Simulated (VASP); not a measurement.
Method: revPBE GGA, VASP's PBE PAW potentials (set 64) (plane waves; VASP 6.6.1).

A VASP calculation is set up with these files.

KPOINTS:
```
K-points
0
gamma
 4 4 5
0 0 0
```

INCAR:
```
ALGO  =  Normal   ! blocked Davidson
IBRION  =  2
LWAVE  =  F
LMAXMIX  =  4
NELM  =  100   ! most electronic steps
PREC  =  Accurate
EDIFFG  =  -0.01
ISIF  =  4   ! ions and shape, fixed volume
SIGMA  =  0.05
LREAL  =  F
EDIFF  =  1E-7   ! SCF stop (eV)
LASPH  =  T
LCHARG  =  F
GGA  =  RE   ! revPBE
SYSTEM  =  Se
ENCUT  =  520   ! plane-wave cut-off (eV)
ISMEAR  =  0   ! Gaussian
NSW  =  30
```

**POSCAR**
```
Se
1.0
  3.1477041831  -5.4519835357   0.0000000000
  3.1477041831   5.4519835357   0.0000000000
  0.0000000000   0.0000000000   4.9887174729
Se
3
Cart
  3.6371145800  -4.6042998683   3.3258133115
  5.3165875719  -0.0000000000   0.0000000000
  3.6371145800   4.6042998683   1.6629041614
```

POTCAR, in this order: Se (PBE.64 set). Program: vasp_std.

Output of the run:

### OUTCAR
```
 ion  position               nearest neighbor table
   1  0.000  0.155  0.667-   2 2.37   3 2.37
   2  0.845  0.845  0.000-   1 2.37   3 2.37
   3  0.155  0.000  0.333-   2 2.37   1 2.37
  LATTYP: Found a hexagonal cell.
 ALAT       =     6.2954083345
 C/A-ratio  =     0.7924374731
 Subroutine PRICEL returns:
 Original cell was already a primitive cell.
 Subroutine GETGRP returns: Found  6 space group operations
The static configuration has the point symmetry C_2 .
 The point group associated with its full space group is D_3 .
The dynamic configuration has the point symmetry C_2 .
 Subroutine INISYM returns: Found  6 space group operations
 Subroutine IBZKPT returns following result:
 Found     14 irreducible k-points:

 Following reciprocal coordinates:
            Coordinates               Weight
  0.000000  0.000000  0.000000      1.000000
  0.250000 -0.000000  0.000000      6.000000
  0.500000 -0.000000  0.000000      3.000000
  0.250000  0.250000  0.000000      6.000000
  0.000000  0.000000  0.200000      2.000000
  0.250000 -0.000000  0.200000      6.000000
...
```

OSZICAR:
```
       N       E                     dE             d eps       ncg     rms          rms(c)
DAV:   1     0.102476864419E+03    0.10248E+03   -0.61387E+03   364   0.103E+03
DAV:   2     0.291179838004E+00   -0.10219E+03   -0.98432E+02   538   0.171E+02
DAV:   3    -0.983410115063E+01   -0.10125E+02   -0.10086E+02   424   0.615E+01
DAV:   4    -0.998751222445E+01   -0.15341E+00   -0.15323E+00   439   0.906E+00
DAV:   5    -0.998954161125E+01   -0.20294E-02   -0.20293E-02   444   0.103E+00    0.641E+00
DAV:   6    -0.989761993771E+01    0.91922E-01   -0.52728E-02   424   0.157E+00    0.391E+00
DAV:   7    -0.985851239299E+01    0.39108E-01   -0.11219E-01   429   0.226E+00    0.230E-01
DAV:   8    -0.985935616313E+01   -0.84377E-03   -0.90879E-03   409   0.671E-01    0.107E-01
DAV:   9    -0.985968195738E+01   -0.32579E-03   -0.52852E-04   404   0.198E-01    0.305E-02
DAV:  10    -0.985975892659E+01   -0.76969E-04   -0.14657E-04   399   0.113E-01    0.132E-02
DAV:  11    -0.985976632064E+01   -0.73941E-05   -0.16514E-05   414   0.401E-02    0.486E-03
DAV:  12    -0.985976737961E+01   -0.10590E-05   -0.24567E-06   389   0.160E-02    0.104E-03
DAV:  13    -0.985976753932E+01   -0.15971E-06   -0.24246E-07   400   0.487E-03    0.370E-04
DAV:  14    -0.985976760759E+01   -0.68270E-07   -0.24402E-08   327   0.149E-03
   1 F= -.98597676E+01 E0= -.98597676E+01  d E =-.985977E+01
       N       E                     dE             d eps       ncg     rms          rms(c)
DAV:   1    -0.985983289381E+01   -0.65354E-04   -0.40357E-03   364   0.396E-01    0.362E-02
DAV:   2    -0.985983977471E+01   -0.68809E-05   -0.25073E-04   449   0.976E-02    0.134E-02
DAV:   3    -0.985983774866E+01    0.20261E-05   -0.56948E-06   449   0.165E-02    0.641E-03
DAV:   4    -0.985983785359E+01   -0.10493E-06   -0.23489E-06   429   0.939E-03    0.180E-03
DAV:   5    -0.985983802630E+01   -0.17271E-06   -0.15898E-07   287   0.283E-03    0.822E-04
DAV:   6    -0.985983815028E+01   -0.12398E-06   -0.62659E-08   282   0.191E-03    0.280E-04
DAV:   7    -0.985983814245E+01    0.78262E-08   -0.68485E-09   217   0.641E-04
   2 F= -.98598381E+01 E0= -.98598381E+01  d E =-.705349E-04
```

**OUTCAR**
```
------------------------ aborting loop because EDIFF is reached ----------------------------------------
  FORCE on cell =-STRESS in cart. coord.  units (eV):
  Direction    XX          YY          ZZ          XY          YZ          ZX
  --------------------------------------------------------------------------------------
  Total        0.0363664      0.0363664      0.0677970      0.0000000      0.0000000      0.0000000
  in kB        0.3402857      0.3402856      0.6343865      0.0000000      0.0000000      0.0000000
  external PRESSURE =       0.4383193 kB  Pullay stress =       0.0000000 kB
  volume of cell :      171.23
      direct lattice vectors                 reciprocal lattice vectors
     3.147047919 -5.450846852  0.000000000     0.158879055 -0.091728866 -0.000000000
     3.147047919  5.450846852 -0.000000000     0.158879055  0.091728866  0.000000000
     0.000000000 -0.000000000  4.990798318     0.000000000  0.000000000  0.200368746
 POSITION                                       TOTAL-FORCE (eV/Angst)
 -----------------------------------------------------------------------------------
      0.48866      0.84638      3.32720        -0.000224     -0.000388     -0.000000
      5.31678     -0.00000      4.99080         0.000448     -0.000000     -0.000000
      3.63571      4.60447      1.66360        -0.000224      0.000388      0.000000
 -----------------------------------------------------------------------------------
    total drift:                               -0.000044     -0.000494      0.000001
  FREE ENERGIE OF THE ION-ELECTRON SYSTEM (eV)
  ---------------------------------------------------
  free  energy   TOTEN  =        -9.8598381425 eV

  energy  without entropy=       -9.8598381425  energy(sigma->0) =       -9.85983814

 reached required accuracy - stopping structural energy minimisation
```
(Selected blocks of OUTCAR.)

**CONTCAR**
```
Se
   1.00000000000000
     3.1470479186858933   -5.4508468524023277    0.0000000000000000
     3.1470479186858933    5.4508468524023277   -0.0000000000000000
     0.0000000000000000   -0.0000000000000000    4.9907983176726880
  Se
     3
Direct
     0.0000000000000000    0.1552749963485441    0.6666669999999968
     0.8447250035514541    0.8447250035514541    1.0000000000000000
     0.1552749963485441    1.0000000000000000    0.3333330000000032
```

OUTCAR:
```
 val. band max:       -2.0448872506   @ k =   0.5000  -0.0000   0.4000

 cond. band min:       0.0073549686   @ k =   0.2500   0.2500   0.4000


 Fermi energy:        -1.7965425380

 k-point     1 :       0.0000    0.0000    0.0000
  band No.  band energies     occupation
      1     -16.6463      2.00000
      2     -13.0506      2.00000
      3     -13.0505      2.00000
      4      -5.6896      2.00000
      5      -5.6896      2.00000
      6      -4.3240      2.00000
      7      -3.6370      2.00000
      8      -3.6370      2.00000
      9      -2.1040      2.00000
     10       0.9308      0.00000
     11       0.9308      0.00000
     12       1.4902      0.00000
     13       2.8525      0.00000

 k-point     2 :       0.2500   -0.0000    0.0000
  band No.  band energies     occupation
      1     -16.6426      2.00000
      2     -13.0585      2.00000
      3     -13.0521      2.00000
      4      -5.7166      2.00000
      5      -5.7041      2.00000
      6      -4.2523      2.00000
      7      -3.6591      2.00000
      8      -3.6469      2.00000
      9      -2.1235      2.00000
     10       0.9060      0.00000
     11       0.9249      0.00000
     12       1.6001      0.00000
     13       3.2847      0.00000

 k-point     3 :       0.5000   -0.0000    0.0000
  band No.  band energies     occupation
      1     -16.6388      2.00000
      2     -13.0666      2.00000
      3     -13.0536      2.00000
      4      -5.7419      2.00000
      5      -5.7179      2.00000
      6      -4.1668      2.00000
      7      -3.6952      2.00000
      8      -3.6639      2.00000
      9      -2.1430      2.00000
     10       0.8863      0.00000
     11       0.9628      0.00000
     12       1.7075      0.00000
     13       4.2422      0.00000

 k-point     4 :       0.2500    0.2500    0.0000
  band No.  band energies     occupation
      1     -16.6388      2.00000
      2     -13.0633      2.00000
      3     -13.0568      2.00000
...
```

Without a dispersion term in the relaxation, distances and binding between the weakly bound layers, chains or molecules are unreliable, and so is what depends on them.

The compound is Se in the trig structure. This run relaxes the ions and the cell's shape at a fixed volume, which holds the chains much farther apart (a = 6.29 Å) than in real trigonal selenium. The energy and band gap are those of weakly interacting chains, not of the crystal at its real density. Symmetry was kept, so distortions that lower it aren't found.
